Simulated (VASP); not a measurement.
# Sr2MoO4 with PBEsol: from relaxation to properties, part 5 of 6

Wanted: the relaxed cell of Sr2MoO4 and its properties. The start is a computed cell from the Materials Project.

VASP 6.6.1; PBEsol, no spin polarisation; plane waves and PAW (Sr_sv, Mo_sv, O).

Still holding for the runs below: This run has no spin polarisation, although Mo can carry a moment.

So far. Step 5 (Band structure (PBEsol)): There is no gap at this level. Step 6 (Density of states (PBEsol)): The finer mesh and the other smearing move the Fermi level by +0.05 eV from the 6×6×6 run, a small shift, which tests the Fermi level alone. Of the states within 0.3 eV of the Fermi level, the largest shares in the PAW spheres are Mo d 65 % and O p 16 %. The rest lies in smaller channels or between the spheres. The relaxed cell has a = 3.880, c = 12.839 Å (conventional setting).

## (7) Vibrations at Γ (PBEsol) (continued)

From OUTCAR (step 7):

```text
   k-points           NKPTS =     59   k-points in BZ     NKDIM =     59   number of bands    NBANDS=     36

   NELECT =      58.0000    total number of electrons

  Total        0.1533616      0.1533616      0.0029271      0.0000000     -0.0000000      0.0000000
  in kB        2.5427835      2.5427835      0.0485322      0.0000000     -0.0000000      0.0000000
  external PRESSURE =       1.7113664 kB  Pullay stress =       0.0000000 kB

 POSITION                                       TOTAL-FORCE (eV/Angst)
 -----------------------------------------------------------------------------------
     -1.93990     -1.93990     -1.91292         0.000000     -0.000000      0.076508
     -0.00000     -3.87979     -4.50658        -0.000000      0.000000     -0.076508
      0.00000      0.00000      0.00000        -0.000000      0.000000      0.000000
      0.00000     -1.93990      0.00000         0.000000     -0.000000      0.000000
     -1.93990      0.00000      0.00000         0.000000      0.000000      0.000000
     -0.00000     -3.87979     -2.09619        -0.000000      0.000000     -0.045766
     -1.93990     -1.93990     -4.32331         0.000000     -0.000000      0.045766
 -----------------------------------------------------------------------------------
    total drift:                               -0.000000     -0.000000     -0.000000

 Eigenvectors and eigenvalues of the dynamical matrix
 ----------------------------------------------------

   1 f  =   21.044787 THz   132.228295 2PiTHz  701.978528 cm-1    87.034206 meV
             X         Y         Z           dx          dy          dz
     -1.939895 -1.939895 -1.912918     0.000320    0.002268   -0.000000
     -0.000000 -3.879791 -4.506584     0.000320    0.002268   -0.000000
      0.000000  0.000000  0.000000    -0.045943   -0.326011    0.000000
      0.000000 -1.939895  0.000000    -0.015520    0.928246   -0.000000
     -1.939895  0.000000  0.000000     0.130813   -0.110128   -0.000000
     -0.000000 -3.879791 -2.096192    -0.002149   -0.015248    0.000000
     -1.939895 -1.939895 -4.323309    -0.002149   -0.015248    0.000000

   2 f  =   21.044787 THz   132.228295 2PiTHz  701.978528 cm-1    87.034206 meV
             X         Y         Z           dx          dy          dz
     -1.939895 -1.939895 -1.912918    -0.002268    0.000320   -0.000000
     -0.000000 -3.879791 -4.506584    -0.002268    0.000320   -0.000000
      0.000000  0.000000  0.000000     0.326011   -0.045943    0.000000
      0.000000 -1.939895  0.000000     0.110128    0.130813   -0.000000
     -1.939895  0.000000  0.000000    -0.928246   -0.015520   -0.000000
     -0.000000 -3.879791 -2.096192     0.015248   -0.002149    0.000000
     -1.939895 -1.939895 -4.323309     0.015248   -0.002149    0.000000

   3 f  =   16.237174 THz   102.021173 2PiTHz  541.613827 cm-1    67.151526 meV
             X         Y         Z           dx          dy          dz
     -1.939895 -1.939895 -1.912918     0.000000   -0.000000    0.033517
     -0.000000 -3.879791 -4.506584    -0.000000    0.000000   -0.033517
      0.000000  0.000000  0.000000    -0.000000   -0.000000   -0.000000
      0.000000 -1.939895  0.000000     0.000000    0.000000   -0.000000
     -1.939895  0.000000  0.000000     0.000000    0.000000   -0.000000
     -0.000000 -3.879791 -2.096192    -0.000000    0.000000   -0.706312
     -1.939895 -1.939895 -4.323309     0.000000   -0.000000    0.706312

   4 f  =   15.382251 THz    96.649532 2PiTHz  513.096654 cm-1    63.615849 meV
             X         Y         Z           dx          dy          dz
     -1.939895 -1.939895 -1.912918     0.000000   -0.000000    0.032933
     -0.000000 -3.879791 -4.506584     0.000000   -0.000000    0.032933
      0.000000  0.000000  0.000000    -0.000000    0.000000   -0.368660
      0.000000 -1.939895  0.000000     0.000000    0.000000    0.611972
     -1.939895  0.000000  0.000000    -0.000000   -0.000000    0.611972
     -0.000000 -3.879791 -2.096192    -0.000000    0.000000   -0.237592
[...]
-0.000000 -3.879791 -2.096192     0.000000    0.000000    0.000000
     -1.939895 -1.939895 -4.323309     0.000000    0.000000    0.000000

   7 f  =   12.019879 THz    75.523126 2PiTHz  400.940001 cm-1    49.710202 meV
             X         Y         Z           dx          dy          dz
     -1.939895 -1.939895 -1.912918    -0.003635   -0.001705    0.000000
     -0.000000 -3.879791 -4.506584    -0.003635   -0.001705    0.000000
      0.000000  0.000000  0.000000    -0.377270   -0.177009    0.000000
      0.000000 -1.939895  0.000000     0.814538   -0.015593   -0.000000
     -1.939895  0.000000  0.000000    -0.033234    0.382168    0.000000
     -0.000000 -3.879791 -2.096192     0.079517    0.037308   -0.000000
     -1.939895 -1.939895 -4.323309     0.079517    0.037308   -0.000000

   8 f  =   12.019879 THz    75.523126 2PiTHz  400.940001 cm-1    49.710202 meV
             X         Y         Z           dx          dy          dz
     -1.939895 -1.939895 -1.912918     0.001705   -0.003635   -0.000000
     -0.000000 -3.879791 -4.506584     0.001705   -0.003635   -0.000000
      0.000000  0.000000  0.000000     0.177009   -0.377270   -0.000000
      0.000000 -1.939895  0.000000    -0.382168   -0.033234   -0.000000
     -1.939895  0.000000  0.000000     0.015593    0.814538    0.000000
     -0.000000 -3.879791 -2.096192    -0.037308    0.079517    0.000000
     -1.939895 -1.939895 -4.323309    -0.037308    0.079517    0.000000

   9 f  =    6.790249 THz    42.664392 2PiTHz  226.498321 cm-1    28.082200 meV
             X         Y         Z           dx          dy          dz
     -1.939895 -1.939895 -1.912918    -0.054866    0.013076   -0.000000
     -0.000000 -3.879791 -4.506584    -0.054866    0.013076   -0.000000
      0.000000  0.000000  0.000000     0.392600   -0.093569    0.000000
      0.000000 -1.939895  0.000000     0.300811   -0.036895   -0.000000
     -1.939895  0.000000  0.000000     0.154803   -0.071693    0.000000
     -0.000000 -3.879791 -2.096192    -0.579502    0.138114    0.000000
     -1.939895 -1.939895 -4.323309    -0.579502    0.138114    0.000000

  10 f  =    6.790249 THz    42.664392 2PiTHz  226.498321 cm-1    28.082200 meV
             X         Y         Z           dx          dy          dz
     -1.939895 -1.939895 -1.912918     0.013076    0.054866   -0.000000
     -0.000000 -3.879791 -4.506584     0.013076    0.054866   -0.000000
      0.000000  0.000000  0.000000    -0.093569   -0.392600    0.000000
      0.000000 -1.939895  0.000000    -0.071693   -0.154803    0.000000
     -1.939895  0.000000  0.000000    -0.036895   -0.300811   -0.000000
     -0.000000 -3.879791 -2.096192     0.138114    0.579502    0.000000
     -1.939895 -1.939895 -4.323309     0.138114    0.579502    0.000000

  11 f  =    6.194429 THz    38.920746 2PiTHz  206.623915 cm-1    25.618089 meV
             X         Y         Z           dx          dy          dz
     -1.939895 -1.939895 -1.912918     0.099269    0.014160    0.000000
     -0.000000 -3.879791 -4.506584    -0.099269   -0.014160   -0.000000
      0.000000  0.000000  0.000000     0.000000    0.000000    0.000000
      0.000000 -1.939895  0.000000     0.000000    0.000000   -0.000000
     -1.939895  0.000000  0.000000     0.000000    0.000000    0.000000
     -0.000000 -3.879791 -2.096192     0.692947    0.098843   -0.000000
     -1.939895 -1.939895 -4.323309    -0.692947   -0.098843    0.000000

  12 f  =    6.194429 THz    38.920746 2PiTHz  206.623915 cm-1    25.618089 meV
             X         Y         Z           dx          dy          dz
     -1.939895 -1.939895 -1.912918     0.014160   -0.099269    0.000000
     -0.000000 -3.879791 -4.506584    -0.014160    0.099269   -0.000000
      0.000000  0.000000  0.000000    -0.000000   -0.000000   -0.000000
      0.000000 -1.939895  0.000000    -0.000000   -0.000000    0.000000
    [... 91 further lines ...]
     -0.000000 -3.879791 -2.096192    -0.000000   -0.000000    0.219293
     -1.939895 -1.939895 -4.323309    -0.000000   -0.000000    0.219293

 ELASTIC MODULI CONTR FROM IONIC RELAXATION (kBar)
 Direction    XX          YY          ZZ          XY          YZ          ZX
 --------------------------------------------------------------------------------
 XX         -85.9236    -85.9236     19.8770      0.0000     -0.0000     -0.0000
 YY         -85.9236    -85.9236     19.8770      0.0000      0.0000      0.0000
 ZZ          19.8770     19.8770   -402.6923      0.0000      0.0000     -0.0000
 XY           0.0000      0.0000      0.0000     -0.0000     -0.0000      0.0000
 YZ          -0.0000      0.0000      0.0000     -0.0000    -37.0130      0.0000
 ZX          -0.0000      0.0000     -0.0000      0.0000      0.0000    -50.7471
 --------------------------------------------------------------------------------

[... 6 parts as in an earlier step ...]

[... 4 further parts left out ...]
```

Energies printed during the response cycles are not total energies of the cell.

This step gave:

| Quantity | Value |
| --- | --- |
| bands | 36 |
| irreducible k-points | 59 |
| pressure of the cell | 0.1711 GPa |
| largest force of the cell | 0.07651 eV/Å |
| Fermi energy | 6.066 eV |

The modes at Γ (shares of kinetic energy by element, %):

```csv
mode,frequency (cm⁻¹),symmetry,Sr %,Mo %,O %
1,-0.5,acoustic,52,29,19
2,-0.2,acoustic,52,29,19
3,-0.2,acoustic,52,29,19
4,101.2,Eg,98,0,2
5,101.2,Eg,98,0,2
6,121.6,Eu,47,27,26
7,121.6,Eu,47,27,26
8,185.8,A2u,46,38,16
9,192.5,A1g,100,0,0
10,206.6,Eg,2,0,98
11,206.6,Eg,2,0,98
12,226.5,Eu,1,16,83
13,226.5,Eu,1,16,83
14,400.9,Eu,0,17,83
15,400.9,Eu,0,17,83
16,422.3,Bu,0,0,100
17,432.0,A2u,1,20,79
18,513.1,A2u,0,14,86
19,541.6,A1g,0,0,100
20,702.0,Eu,0,11,89
21,702.0,Eu,0,11,89
```

Displacements in mode 5 (101.2 cm⁻¹), the largest set to 1:
```
Sr1  0.92  1.00  0.00
Sr2 -0.92 -1.00  0.00
Mo3  0.00  0.00  0.00
O4   0.00  0.00  0.00
O5   0.00  0.00  0.00
O6  -0.31 -0.34  0.00
O7   0.31  0.34  0.00
```

Displacements in mode 16 (422.3 cm⁻¹), the largest set to 1:
```
Sr1  0.00  0.00  0.00
Sr2  0.00  0.00  0.00
Mo3  0.00  0.00  0.00
O4   0.00  0.00  1.00
O5   0.00  0.00 -1.00
O6   0.00  0.00  0.00
O7   0.00  0.00  0.00
```

The three acoustic modes lie within 0.5 cm⁻¹ of zero, and all others are real. By the characters of their eigenvectors the optical modes sort into (cm⁻¹) Raman active: Eg 101, A1g 192, Eg 207, A1g 542; infrared active: Eu 122, A2u 186, Eu 226, Eu 401, A2u 432, A2u 513, Eu 702; silent: Bu 422. B labels carry no number here, since it depends on the setting of the axes. With a centre of inversion no mode is active in both.

## (8) Optical spectrum (PBEsol)

LOPTICS sums transitions from filled to empty bands. The mesh is finer than in the run before. NBANDS is raised for it.

The input, INCAR:

```
SYSTEM = Sr2MoO4
PREC = Accurate
ENCUT = 520
EDIFF = 1E-06
NELM = 100
ISMEAR = 0
SIGMA = 0.05
LREAL = .FALSE.
ALGO = Normal
GGA = PS
NBANDS = 85
LASPH = .TRUE.
LORBIT = 11
LWAVE = .FALSE.
LCHARG = .FALSE.
KPAR = 4
LOPTICS = .TRUE.
NEDOS = 1500
CSHIFT = 0.1
```

The input, POSCAR:

```
Sr2MoO4
1.0
    0.0000000000     -3.8797908571      0.0000000000
   -3.8797908571      0.0000000000      0.0000000000
    1.9398954285     -1.9398954285     -6.4195015169
Sr Mo O
2 1 4
Direct
    0.3510073136      0.6489926864      0.2979853728
    0.6489926864      0.3510073136      0.7020146272
    0.0000000000      0.0000000000      0.0000000000
    0.5000000000      0.0000000000      0.0000000000
    0.0000000000      0.5000000000      0.0000000000
    0.8367324828      0.1632675172      0.3265350344
    0.1632675172      0.8367324828      0.6734649656
```

The input, KPOINTS:

```
Automatic mesh
0
Gamma
9 9 9
0 0 0
```

The projector-augmented-wave data sets are Sr_sv, Mo_sv and O (PBE family, release 64).

Command:

```console
$ mpirun -np 4 vasp_std
```

Output:

```text
[... set-up lines as in an earlier step ...]
 entering main loop
       N       E                     dE             d eps       ncg     rms          rms(c)
DAV:   1     0.423240209602E+03    0.42324E+03   -0.26618E+04 12750   0.675E+02
DAV:   2    -0.410966841761E+02   -0.46434E+03   -0.44033E+03 14512   0.230E+02
DAV:   3    -0.619165357683E+02   -0.20820E+02   -0.20359E+02 17783   0.428E+01
DAV:   4    -0.625557537795E+02   -0.63922E+00   -0.63721E+00 16012   0.515E+00
DAV:   5    -0.625707097348E+02   -0.14956E-01   -0.14955E-01 14983   0.805E-01    0.490E+01
DAV:   6    -0.549341502142E+02    0.76366E+01   -0.10314E+01 14220   0.158E+01    0.252E+01
DAV:   7    -0.544796706295E+02    0.45448E+00   -0.16011E+00 14350   0.561E+00    0.155E+01
DAV:   8    -0.543618238276E+02    0.11785E+00   -0.32202E-01 15972   0.242E+00    0.139E+00
DAV:   9    -0.543537044370E+02    0.81194E-02   -0.23513E-02 14925   0.575E-01    0.368E-01
DAV:  10    -0.543542564948E+02   -0.55206E-03   -0.21345E-03 16348   0.167E-01    0.194E-01
DAV:  11    -0.543545237108E+02   -0.26722E-03   -0.25783E-04 14218   0.541E-02    0.623E-02
DAV:  12    -0.543545496517E+02   -0.25941E-04   -0.36631E-05 15540   0.245E-02    0.234E-02
DAV:  13    -0.543545551268E+02   -0.54751E-05   -0.47372E-06 15652   0.652E-03    0.104E-02
DAV:  14    -0.543545559843E+02   -0.85746E-06   -0.22612E-06 13796   0.538E-03
   1 F= -.54354556E+02 E0= -.54353906E+02  d E =-.129901E-02
 optical routines
 imaginary and real dielectric function
 recalculating local potential from charge density
 direction            1
 direction            2
 direction            3
```

The job ended after 2.3 min (4 MPI ranks of AMD EPYC 7R13 (Zen 3), shared host; peak memory 3.9 GiB; 9.2 min of CPU time).

Parts of OUTCAR (step 8):

```text
   k-points           NKPTS =     75   k-points in BZ     NKDIM =     75   number of bands    NBANDS=     85

   NELECT =      58.0000    total number of electrons

 E-fermi :   6.0944

 k-point     1 :       0.0000    0.0000    0.0000
  band No.  band energies     occupation
    ...
     27       2.9929      2.00000
     28       2.9929      2.00000
     29       4.2227      2.00000
     30       5.3711      2.00000
     31       5.3711      2.00000
     32       7.6583      0.00000
     33       8.3029      0.00000
     34       8.4612      0.00000
     35       9.1402      0.00000
     36       9.2076      0.00000
    ...

  Total       -0.0447717     -0.0447717      0.1518002      0.0000000     -0.0000000      0.0000000
  in kB       -0.7423293     -0.7423293      2.5168943      0.0000000     -0.0000000      0.0000000
  external PRESSURE =       0.3440786 kB  Pullay stress =       0.0000000 kB

 POSITION                                       TOTAL-FORCE (eV/Angst)
 -----------------------------------------------------------------------------------
     -1.93990     -1.93990     -1.91292         0.000000     -0.000000      0.007521
     -0.00000     -3.87979     -4.50658        -0.000000      0.000000     -0.007521
      0.00000      0.00000      0.00000         0.000000      0.000000      0.000000
      0.00000     -1.93990      0.00000         0.000000     -0.000000      0.000000
     -1.93990      0.00000      0.00000         0.000000      0.000000      0.000000
     -0.00000     -3.87979     -2.09619        -0.000000      0.000000     -0.057901
     -1.93990     -1.93990     -4.32331         0.000000     -0.000000      0.057901
 -----------------------------------------------------------------------------------
    total drift:                               -0.000000     -0.000000     -0.000000

  FREE ENERGIE OF THE ION-ELECTRON SYSTEM (eV)
  ---------------------------------------------------
  free  energy   TOTEN  =       -54.3545559843 eV

  energy  without entropy=      -54.3532569715  energy(sigma->0) =      -54.35390648

 plasma frequency squared (from intraband transitions) (eV^2)
  --------------------------------------------------------------------------------------
      10.711       0.000       0.000
       0.000      10.711      -0.000
       0.000      -0.000       1.146

[... 7 parts as in an earlier step ...]

[... 9 further parts left out ...]
```

These are independent-particle spectra without excitons or local fields, and fine structure depends on the mesh and on CSHIFT. The intraband (Drude) part is not in this spectrum.

Numbers from this step:

```yaml
bands: 85
irreducible_k_points: 75
free_energy_toten: -54.3546 eV
energy_at_zero_smearing: -54.3539 eV
fermi_energy: 6.094 eV
pressure: 0.03441 GPa
```

The imaginary dielectric function has structure finer than the step of the table below, so its rows give means over 1 eV, whole bins alone (the curve runs from 0 to 25.0 eV). Peaks (eV: height): xx 0.2: 20.2, 8.8: 6.84, 22.5: 3.53; zz 0.3: 2.39, 4.1: 4.69, 5.6: 5.03, 6.7: 6.79, 7.5: 9.22, 22.3: 3.65.

The imaginary dielectric function by photon energy; means over each step:

```csv
photon energy (eV),xx,zz
1,0.832,0.376
2,0.260,0.267
3,1.66,0.926
4,2.82,3.04
5,2.84,3.71
6,2.90,4.69
7,3.43,6.53
8,4.39,6.40
9,5.58,2.80
10,3.70,2.52
11,2.52,2.13
12,1.64,2.16
13,1.27,1.99
14,0.937,1.43
15,0.832,1.09
16,1.01,0.937
17,1.17,1.34
18,1.07,1.36
19,1.30,1.23
20,1.99,1.74
21,2.13,2.24
22,2.86,2.66
23,3.25,2.70
24,2.38,2.29
```

The real dielectric function by photon energy:

```
photon energy (eV)       xx      zz
               0.0     26.4    7.15
               0.5    0.175    4.73
               1.0     3.74    5.13
               1.5     4.56    5.44
               2.0     5.21    5.86
               2.5     5.96    6.39
               3.0     6.20    6.64
               3.5     5.61    7.27
               4.0     4.82    7.43
               4.5     4.78    6.32
               5.0     5.35    5.58
               5.5     3.97    5.77
               6.0     3.71    5.28
               6.5     4.53    5.33
               7.0     4.14    3.81
               7.5     3.75    2.65
               8.0     3.48  -0.183
               8.5     3.55   -1.47
               9.0    0.862  -0.305
               9.5  -0.0226   0.655
              10.0  -0.0924   0.725
              10.5   -0.153   0.602
              11.0   -0.237   0.478
              11.5   -0.265   0.935
              12.0    0.188   0.919
              12.5    0.284   0.842
              13.0    0.149   0.195
              13.5    0.523   0.478
              14.0    0.742   0.461
              14.5    0.808   0.488
              15.0     1.28   0.734
              15.5     1.25   0.929
              16.0     1.43    1.16
              16.5     1.53    1.70
              17.0     1.38    1.20
              17.5     1.33    1.24
              18.0     1.53    1.46
              18.5     1.65    1.18
              19.0     1.98    1.38
              19.5     2.07    1.73
              20.0     1.92    2.10
              20.5     1.51    1.72
              21.0     1.60   0.918
              21.5     1.63    1.28
              22.0     1.74    1.79
              22.5    0.893   0.430
              23.0   -0.147  -0.324
              23.5   -0.398  -0.151
              24.0    -1.06  -0.126
              24.5    -1.10   -1.09
```

Force by atom:

```
atom  x (eV/Å)  y (eV/Å)  z (eV/Å)    size
 Sr1    0.0000    0.0000    0.0075  0.0075
 Sr2    0.0000    0.0000   -0.0075  0.0075
 Mo3    0.0000    0.0000    0.0000  0.0000
  O4    0.0000    0.0000    0.0000  0.0000
  O5    0.0000    0.0000    0.0000  0.0000
  O6    0.0000    0.0000   -0.0579  0.0579
  O7    0.0000    0.0000    0.0579  0.0579
```

(Part 5 of 6 ends here.)

[Lines on the potential files, build, host, timing and source positions are cut from VASP's logs without a mark.]

[Logs are printed without paths, hosts, clocks, repeated set-up lines and the standing remarks that a program may print on its own settings, such as how far it seeks lower states.]

[Hosts, paths, dates, database ids (printed as entryN), source tags and the programs' standing remarks are cut or masked in the printed files.]

[A measured line is paired with the nearest computed mode of its activity, which favours agreement.]

[In band tables of VASP the shares of atoms and orbitals are scaled to a sum of 1 inside the atoms' spheres.]
